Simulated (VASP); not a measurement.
Method: PBE GGA with D3 dispersion (Becke-Johnson damping), VASP's PBE PAW potentials (set 64) (plane waves; VASP).

VASP ran on this input.

File POSCAR:
```
WS2 slab of WS2/Au
1
    8.3341170000     0.0000000000     0.0000000000
   -4.1670580000     7.2175570000     0.0000000000
    0.0000000000     0.0000000000    18.1539200000
W S
7 14
Direct
  0.2380950000   0.0476190000   0.5000000000
  0.3809520000   0.4761900000   0.5000000000
  0.5238100000   0.9047620000   0.5000000000
  0.6666670000   0.3333330000   0.5000000000
  0.8095240000   0.7619050000   0.5000000000
  0.9523810000   0.1904760000   0.5000000000
  0.0952380000   0.6190480000   0.5000000000
  0.1904760000   0.2380950000   0.5868660000
  0.1904760000   0.2380950000   0.4131340000
  0.3333330000   0.6666670000   0.5868660000
  0.3333330000   0.6666670000   0.4131340000
  0.4761900000   0.0952380000   0.5868660000
  0.4761900000   0.0952380000   0.4131340000
  0.6190480000   0.5238100000   0.5868660000
  0.6190480000   0.5238100000   0.4131340000
  0.7619050000   0.9523810000   0.5868660000
  0.7619050000   0.9523810000   0.4131340000
  0.9047620000   0.3809520000   0.5868660000
  0.9047620000   0.3809520000   0.4131340000
  0.0476190000   0.8095240000   0.5868660000
  0.0476190000   0.8095240000   0.4131340000
```

KPOINTS:
```
Automatic mesh
0
Gamma
4 4 1
0 0 0
```

**INCAR**
```
SYSTEM = WS2 slab of WS2/Au
PREC = Normal; ENCUT = 350; LREAL = Auto
LASPH = .TRUE.; SYMPREC = 1E-4
EDIFF = 1E-5; NELM = 100; NELMIN = 4
ALGO = Normal; LMAXMIX = 6
ISMEAR = 0; SIGMA = 0.05
GGA = PE; IVDW = 12
IBRION = 2; NSW = 70; ISIF = 2
EDIFFG = -0.03
LWAVE = .TRUE.; LCHARG = .FALSE.
DIPOL = 0.5 0.5 0.5
LDIPOL = .TRUE.; IDIPOL = 3
```

POTCAR, in this order: W S (PBE.64 set). Program: vasp_std.

The run wrote:

File OUTCAR:
```
 ion  position               nearest neighbor table
   1  0.238  0.048  0.500-   8 2.41   9 2.41  12 2.41  13 2.41  20 2.41  21 2.41   6 3.15   7 3.15
                             2 3.15   5 3.15   4 3.15   3 3.15
   2  0.381  0.476  0.500-   8 2.41   9 2.41  14 2.41  15 2.41  10 2.41  11 2.41   1 3.15   6 3.15
                             7 3.15   3 3.15   4 3.15   5 3.15
   3  0.524  0.905  0.500-  16 2.41  17 2.41  10 2.41  11 2.41  12 2.41  13 2.41   5 3.15   4 3.15
                             6 3.15   2 3.15   7 3.15   1 3.15
   4  0.667  0.333  0.500-  18 2.41  19 2.41  12 2.41  13 2.41  14 2.41  15 2.41   6 3.15   3 3.15
                             7 3.15   1 3.15   2 3.15   5 3.15
   5  0.810  0.762  0.500-  16 2.41  17 2.41  20 2.41  21 2.41  14 2.41  15 2.41   7 3.15   3 3.15
                             6 3.15   1 3.15   4 3.15   2 3.15
   6  0.952  0.190  0.500-  18 2.41  19 2.41   8 2.41   9 2.41  16 2.41  17 2.41   1 3.15   4 3.15
                             5 3.15   2 3.15   3 3.15   7 3.15
   7  0.095  0.619  0.500-  20 2.41  21 2.41  10 2.41  11 2.41  18 2.41  19 2.41   5 3.15   1 3.15
                             4 3.15   2 3.15   3 3.15   6 3.15
   8  0.190  0.238  0.587-   1 2.41   6 2.41   2 2.41
   9  0.190  0.238  0.413-   1 2.41   6 2.41   2 2.41
  10  0.333  0.667  0.587-   7 2.41   3 2.41   2 2.41
  11  0.333  0.667  0.413-   7 2.41   3 2.41   2 2.41
  12  0.476  0.095  0.587-   1 2.41   4 2.41   3 2.41
  13  0.476  0.095  0.413-   1 2.41   4 2.41   3 2.41
  14  0.619  0.524  0.587-   5 2.41   2 2.41   4 2.41
  15  0.619  0.524  0.413-   5 2.41   2 2.41   4 2.41
  16  0.762  0.952  0.587-   5 2.41   3 2.41   6 2.41
  17  0.762  0.952  0.413-   5 2.41   3 2.41   6 2.41
  18  0.905  0.381  0.587-   6 2.41   4 2.41   7 2.41
  19  0.905  0.381  0.413-   6 2.41   4 2.41   7 2.41
  20  0.048  0.810  0.587-   7 2.41   5 2.41   1 2.41
  21  0.048  0.810  0.413-   7 2.41   5 2.41   1 2.41
  LATTYP: Found a hexagonal cell.
 ALAT       =     8.3341170000
 C/A-ratio  =     2.1782655559
 Subroutine PRICEL returns following result:
  LATTYP: Found a hexagonal cell.
 ALAT       =     3.1500048075
 C/A-ratio  =     5.7631404107
 Subroutine GETGRP returns: Found  6 space group operations
The static configuration has the point symmetry C_3h.
The dynamic configuration has the point symmetry C_3h.
 Subroutine INISYM returns: Found  6 space group operations
 Subroutine IBZKPT returns following result:
 Found      4 irreducible k-points:

 Following reciprocal coordinates:
            Coordinates               Weight
  0.000000  0.000000  0.000000      1.000000
  0.250000 -0.000000  0.000000      6.000000
  0.500000 -0.000000  0.000000      3.000000
  0.250000  0.250000  0.000000      6.000000
   k-points           NKPTS =      4   k-points in BZ     NKDIM =      4   number of bands    NBANDS=     75
   number of dos      NEDOS =    301   number of ions     NIONS =     21
   total plane-waves  NPLWV = 134400
   dimension x,y,z NGX =    40 NGY =   40 NGZ =   84
   dimension x,y,z NGXF=    80 NGYF=   80 NGZF=  168
   ions per type =               7  14
   PREC   = normal    normal or accurate (medium, high low for compatibility)
   ISTART =      0    job   : 0-new  1-cont  2-samecut
   ICHARG =      2    charge: 1-file 2-atom 10-const
   ISPIN  =      1    spin polarized calculation?
   LNONCOLLINEAR =      F non collinear calculations
   LSORBIT =      F    spin-orbit coupling
   INIWAV =      1    electr: 0-lowe 1-rand  2-diag
   ENCUT  =  350.0 eV  25.72 Ry    5.07 a.u.  12.71 12.71 27.69*2*pi/ulx,y,z
   NELM   =    100;   NELMIN=  4; NELMDL= -5     # of ELM steps
   EDIFF  = 0.1E-04   stopping-criterion for ELM
   LREAL  =      T    real-space projection
   NLSPLINE    = F    spline interpolate recip. space projectors
   LMAXMIX     =    6 max onsite mixed and CHGCAR
   VOSKOWN=      0    Vosko Wilk Nusair interpolation
   EDIFFG = -.3E-01   stopping-criterion for IOM
   NSW    =     70    number of steps for IOM
   NBLOCK =      1;   KBLOCK =     70    inner block; outer block
   IBRION =      2    ionic relax: 0-MD 1-quasi-New 2-CG
   NFREE  =      1    steps in history (QN), initial steepest desc. (CG)
   ISIF   =      2    stress and relaxation
...
```

OSZICAR:
```
       N       E                     dE             d eps       ncg     rms          rms(c)
DAV:   1     0.896335433067E+03    0.89634E+03   -0.37654E+04   600   0.955E+02
DAV:   2    -0.324560042242E+02   -0.92879E+03   -0.90327E+03   856   0.235E+02
DAV:   3    -0.170453516579E+03   -0.13800E+03   -0.13704E+03   704   0.101E+02
DAV:   4    -0.175777735640E+03   -0.53242E+01   -0.52944E+01   800   0.218E+01
DAV:   5    -0.175974621820E+03   -0.19689E+00   -0.19653E+00   920   0.386E+00    0.764E+01
DAV:   6    -0.167459985900E+03    0.85146E+01   -0.47481E+01   848   0.183E+01    0.355E+01
DAV:   7    -0.166391410612E+03    0.10686E+01   -0.13502E+01   808   0.118E+01    0.162E+01
DAV:   8    -0.165990853516E+03    0.40056E+00   -0.16988E+00   800   0.444E+00    0.296E+00
DAV:   9    -0.165959172158E+03    0.31681E-01   -0.38690E-01   896   0.177E+00    0.103E+00
DAV:  10    -0.165949496581E+03    0.96756E-02   -0.78510E-02   848   0.877E-01    0.102E+00
DAV:  11    -0.165947704538E+03    0.17920E-02   -0.23714E-02   832   0.492E-01    0.222E-01
DAV:  12    -0.165945536279E+03    0.21683E-02   -0.96271E-03   776   0.302E-01    0.200E-01
DAV:  13    -0.165945767492E+03   -0.23121E-03   -0.16449E-03   880   0.106E-01    0.789E-02
DAV:  14    -0.165946374145E+03   -0.60665E-03   -0.11633E-04   760   0.362E-02    0.537E-02
DAV:  15    -0.165946773269E+03   -0.39912E-03   -0.15515E-04   680   0.265E-02    0.442E-02
DAV:  16    -0.165947025227E+03   -0.25196E-03   -0.96283E-05   784   0.264E-02    0.298E-02
DAV:  17    -0.165947169277E+03   -0.14405E-03   -0.29968E-05   560   0.127E-02    0.230E-02
DAV:  18    -0.165947353565E+03   -0.18429E-03   -0.80790E-06   528   0.654E-03    0.915E-03
DAV:  19    -0.165947473100E+03   -0.11954E-03   -0.47009E-06   504   0.443E-03    0.414E-03
DAV:  20    -0.165947543357E+03   -0.70257E-04   -0.48103E-06   520   0.357E-03    0.303E-03
DAV:  21    -0.165947570273E+03   -0.26916E-04   -0.18438E-06   472   0.290E-03    0.325E-03
DAV:  22    -0.165947577609E+03   -0.73362E-05   -0.64109E-07   432   0.194E-03
   1 F= -.17250934E+03 E0= -.17250934E+03  d E =-.172509E+03
```

### OUTCAR
```
------------------------ aborting loop because EDIFF is reached ----------------------------------------
 Edisp (eV)   -6.56177
  FORCE on cell =-STRESS in cart. coord.  units (eV):
  Direction    XX          YY          ZZ          XY          YZ          ZX
  --------------------------------------------------------------------------------------
  Total       0.44006     0.44006    -0.71964     0.00000    -0.00000     0.00000
  in kB       0.64566     0.64566    -1.05586     0.00000    -0.00000     0.00000
  external pressure =        0.08 kB  Pullay stress =        0.00 kB
  volume of cell :     1091.99
      direct lattice vectors                 reciprocal lattice vectors
     8.334117000  0.000000000  0.000000000     0.119988716  0.069275510  0.000000000
    -4.167058000  7.217557000  0.000000000     0.000000000  0.138551036  0.000000000
     0.000000000  0.000000000 18.153920000     0.000000000  0.000000000  0.055084522
 POSITION                                       TOTAL-FORCE (eV/Angst)
 -----------------------------------------------------------------------------------
      1.78588      0.34369      9.07696         0.000000     -0.000000     -0.000000
      1.19059      3.43693      9.07696         0.000000      0.000000     -0.000000
      0.59530      6.53017      9.07696         0.000000      0.000000     -0.000000
      4.16706      2.40585      9.07696         0.000000     -0.000000     -0.000000
      3.57177      5.49909      9.07696         0.000000      0.000000     -0.000000
      7.14353      1.37477      9.07696         0.000000     -0.000000     -0.000000
     -1.78588      4.46801      9.07696         0.000000     -0.000000     -0.000000
      0.59529      1.71846     10.65392        -0.000000      0.000000     -0.001335
      0.59529      1.71846      7.50000        -0.000000      0.000000      0.001335
     -0.00000      4.81171     10.65392        -0.000000     -0.000000     -0.001335
     -0.00000      4.81171      7.50000        -0.000000      0.000000      0.001335
      3.57176      0.68739     10.65392        -0.000000     -0.000000     -0.001335
      3.57176      0.68739      7.50000        -0.000000      0.000000      0.001335
      2.97647      3.78063     10.65392        -0.000000     -0.000000     -0.001335
      2.97647      3.78063      7.50000        -0.000000     -0.000000      0.001335
      2.38118      6.87386     10.65392        -0.000000     -0.000000     -0.001335
      2.38118      6.87386      7.50000         0.000000     -0.000000      0.001335
      5.95294      2.74954     10.65392         0.000000     -0.000000     -0.001335
      5.95294      2.74954      7.50000        -0.000000     -0.000000      0.001335
     -2.97647      5.84279     10.65392        -0.000000      0.000000     -0.001335
     -2.97647      5.84279      7.50000         0.000000      0.000000      0.001335
 -----------------------------------------------------------------------------------
    total drift:                                0.004538     -0.002362     -0.000000
  FREE ENERGIE OF THE ION-ELECTRON SYSTEM (eV)
  ---------------------------------------------------
  free  energy   TOTEN  =      -172.5093433702 eV

  energy  without entropy=     -172.5093433702  energy(sigma->0) =     -172.50934337

 reached required accuracy - stopping structural energy minimisation
```
(Selected blocks of OUTCAR.)

OUTCAR:
```
 val. band max:       -1.8922559957   @ k =   0.2500   0.2500   0.0000

 cond. band min:       0.2996603277   @ k =   0.2500  -0.0000   0.0000


 Fermi energy:        -1.6646723357

 k-point     1 :       0.0000    0.0000    0.0000
  band No.  band energies     occupation
      1     -16.6084      2.00000
      2     -15.0430      2.00000
      3     -14.7989      2.00000
      4     -14.7989      2.00000
      5     -14.7988      2.00000
      6     -14.7988      2.00000
      7     -14.7987      2.00000
      8     -14.7987      2.00000
      9     -14.2973      2.00000
     10     -14.2973      2.00000
     11     -14.2972      2.00000
     12     -14.2972      2.00000
     13     -14.2971      2.00000
     14     -14.2971      2.00000
     15      -8.2260      2.00000
     16      -7.5848      2.00000
     17      -7.5848      2.00000
     18      -7.5848      2.00000
     19      -7.5847      2.00000
     20      -7.5847      2.00000
     21      -7.5847      2.00000
     22      -6.6336      2.00000
     23      -6.6335      2.00000
     24      -6.6335      2.00000
     25      -6.6335      2.00000
     26      -6.6334      2.00000
     27      -6.6334      2.00000
     28      -6.1496      2.00000
     29      -6.1495      2.00000
     30      -6.1495      2.00000
     31      -6.1495      2.00000
     32      -6.1494      2.00000
     33      -6.1494      2.00000
     34      -5.3283      2.00000
     35      -5.3283      2.00000
     36      -5.3282      2.00000
     37      -5.3282      2.00000
     38      -5.3282      2.00000
     39      -5.3281      2.00000
     40      -4.5649      2.00000
     41      -4.5649      2.00000
     42      -4.2647      2.00000
     43      -4.2647      2.00000
     44      -4.2647      2.00000
     45      -4.2647      2.00000
     46      -4.2647      2.00000
     47      -4.2646      2.00000
     48      -3.9815      2.00000
     49      -3.5777      2.00000
     50      -3.5776      2.00000
     51      -3.5776      2.00000
...
```

Unless said otherwise, spin-orbit coupling is left out, though it shifts the bands of the heavy elements here.

The cell is a single layer of WS2 (cut from the 2H crystal) with vacuum, its lattice vectors held fixed. The 4 × 4 mesh misses the K point, where the layer has its direct gap, so the band edges printed above give a gap that is too wide and wrongly indirect.
